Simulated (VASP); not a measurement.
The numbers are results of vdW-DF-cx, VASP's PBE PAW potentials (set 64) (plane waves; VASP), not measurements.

VASP ran on this input.

**INCAR**
```
SIGMA=0.05   # width (eV)
NELM=100
AGGAC=0.0
LASPH=.TRUE.   # aspherical one-centre terms
LWAVE=.FALSE.
EDIFF=1E-7   # SCF stop (eV)
PREC=Accurate
LUSE_VDW=.TRUE.
ALGO=Normal   # blocked Davidson
LREAL=.FALSE.   # projection in real space or not
GGA=CX
ENCUT=520   # plane-wave cut-off (eV)
LCHARG=.FALSE.
ISIF=2
LMAXMIX=4   # l cut-off of mixed one-centre charges
SYSTEM=BaZrO3
ISMEAR=0   # Gaussian
```

### KPOINTS
```
Automatic mesh
0
Gamma
5 5 5
0 0 0
```

### POSCAR
```
BaZrO3
1.0
  4.1988984172   0.0000000000   0.0000000000
  0.0000000000   4.1988984172   0.0000000000
  0.0000000000   0.0000000000   4.1988984172
Ba Zr O
1 1 3
Cartesian
  0.0000000000   0.0000000000   0.0000000000
  2.0994492086   2.0994492086   2.0994492086
  2.0994492086   0.0000000000   2.0994492086
  0.0000000000   2.0994492086   2.0994492086
  2.0994492086   2.0994492086   0.0000000000
```

POTCAR, in this order: Ba_sv Zr_sv O (PBE.64 set). Program: vasp_std.

Output

OSZICAR:
```
       N       E                     dE             d eps       ncg     rms          rms(c)
DAV:   1     0.340155423199E+03    0.34016E+03   -0.22479E+04   480   0.163E+03
DAV:   2    -0.182204141336E+02   -0.35838E+03   -0.35191E+03   600   0.393E+02
DAV:   3    -0.398020420850E+02   -0.21582E+02   -0.21557E+02   768   0.961E+01
DAV:   4    -0.403054004538E+02   -0.50336E+00   -0.50325E+00   672   0.121E+01
DAV:   5    -0.403156338228E+02   -0.10233E-01   -0.10233E-01   696   0.126E+00    0.300E+01
DAV:   6    -0.331171894531E+02    0.71984E+01   -0.44457E+01   592   0.431E+01    0.137E+01
DAV:   7    -0.331154283753E+02    0.17611E-02   -0.35444E+00   712   0.105E+01    0.778E+00
DAV:   8    -0.330974365154E+02    0.17992E-01   -0.36298E-01   656   0.470E+00    0.776E-01
DAV:   9    -0.330947580345E+02    0.26785E-02   -0.68617E-02   664   0.152E+00    0.454E-01
DAV:  10    -0.330963227557E+02   -0.15647E-02   -0.17994E-02   640   0.116E+00    0.267E-01
DAV:  11    -0.330958486209E+02    0.47413E-03   -0.28049E-03   632   0.448E-01    0.374E-02
DAV:  12    -0.330958940779E+02   -0.45457E-04   -0.15293E-04   624   0.964E-02    0.370E-02
DAV:  13    -0.330958989254E+02   -0.48475E-05   -0.27701E-05   752   0.405E-02    0.469E-03
DAV:  14    -0.330958994226E+02   -0.49712E-06   -0.32586E-06   688   0.125E-02    0.412E-03
DAV:  15    -0.330958994494E+02   -0.26874E-07   -0.97137E-07   632   0.708E-03
   1 F= -.33095899E+02 E0= -.33095899E+02  d E =-.804682E-14
```

### OUTCAR
```
------------------------ aborting loop because EDIFF is reached ----------------------------------------
  FORCE on cell =-STRESS in cart. coord.  units (eV):
  Direction    XX          YY          ZZ          XY          YZ          ZX
  --------------------------------------------------------------------------------------
  Total       -0.0006110     -0.0006110     -0.0006110     -0.0000000     -0.0000000     -0.0000000
  in kB       -0.0132240     -0.0132240     -0.0132240     -0.0000000     -0.0000000     -0.0000000
  external PRESSURE =      -0.0132240 kB  Pullay stress =       0.0000000 kB
  volume of cell :       74.03
      direct lattice vectors                 reciprocal lattice vectors
     4.198898417  0.000000000  0.000000000     0.238157702  0.000000000  0.000000000
     0.000000000  4.198898417  0.000000000     0.000000000  0.238157702  0.000000000
     0.000000000  0.000000000  4.198898417     0.000000000  0.000000000  0.238157702
 POSITION                                       TOTAL-FORCE (eV/Angst)
 -----------------------------------------------------------------------------------
      0.00000      0.00000      0.00000         0.000000      0.000000      0.000000
      2.09945      2.09945      2.09945         0.000000      0.000000      0.000000
      2.09945      0.00000      2.09945         0.000000      0.000000      0.000000
      0.00000      2.09945      2.09945         0.000000      0.000000      0.000000
      2.09945      2.09945      0.00000         0.000000      0.000000      0.000000
 -----------------------------------------------------------------------------------
    total drift:                                0.000000     -0.000000     -0.000000
  FREE ENERGIE OF THE ION-ELECTRON SYSTEM (eV)
  ---------------------------------------------------
  free  energy   TOTEN  =       -33.0958994494 eV

  energy  without entropy=      -33.0958994494  energy(sigma->0) =      -33.09589945
```
(Selected blocks of OUTCAR.)

**OUTCAR**
```
 val. band max:        3.5182443898   @ k =   0.4000   0.4000   0.4000

 cond. band min:       6.7861356785   @ k =   0.0000   0.0000   0.0000


 Fermi energy:         3.7738638860

 k-point     1 :       0.0000    0.0000    0.0000
  band No.  band energies     occupation
      1     -43.3494      2.00000
      2     -21.6499      2.00000
      3     -21.5369      2.00000
      4     -21.5369      2.00000
      5     -21.5369      2.00000
      6     -12.6488      2.00000
      7     -12.3558      2.00000
      8     -12.3558      2.00000
      9      -6.7727      2.00000
     10      -6.7727      2.00000
     11      -6.7727      2.00000
     12       2.1626      2.00000
     13       2.1626      2.00000
     14       2.1626      2.00000
     15       2.6368      2.00000
     16       2.6368      2.00000
     17       2.6368      2.00000
     18       3.3982      2.00000
     19       3.3982      2.00000
     20       3.3982      2.00000
     21       6.7861      0.00000
     22       6.7861      0.00000
     23       6.7861      0.00000
     24       8.2642      0.00000

 k-point     2 :       0.2000    0.0000    0.0000
  band No.  band energies     occupation
      1     -43.3483      2.00000
      2     -21.7615      2.00000
      3     -21.5346      2.00000
      4     -21.5346      2.00000
      5     -21.4899      2.00000
      6     -12.6697      2.00000
      7     -12.3479      2.00000
      8     -12.0906      2.00000
      9      -6.7488      2.00000
     10      -6.7488      2.00000
     11      -6.7013      2.00000
     12       1.5215      2.00000
     13       2.0333      2.00000
     14       2.0333      2.00000
     15       2.3070      2.00000
     16       2.3070      2.00000
     17       2.3676      2.00000
     18       2.5728      2.00000
     19       3.2856      2.00000
     20       3.2856      2.00000
     21       6.9199      0.00000
     22       7.6181      0.00000
     23       7.6181      0.00000
     24       8.8611      0.00000
...
```

Unless said otherwise, spin-orbit coupling is left out, though it shifts the bands of the heavy elements here.

The compound is BaZrO3 in the cubic perovskite structure. It was relaxed first. The band edges are those on the 5 5 5 mesh, which leaves out the zone corner R (0.5, 0.5, 0.5), so the valence band maximum at (0.4, 0.4, 0.4) is only the highest point sampled.
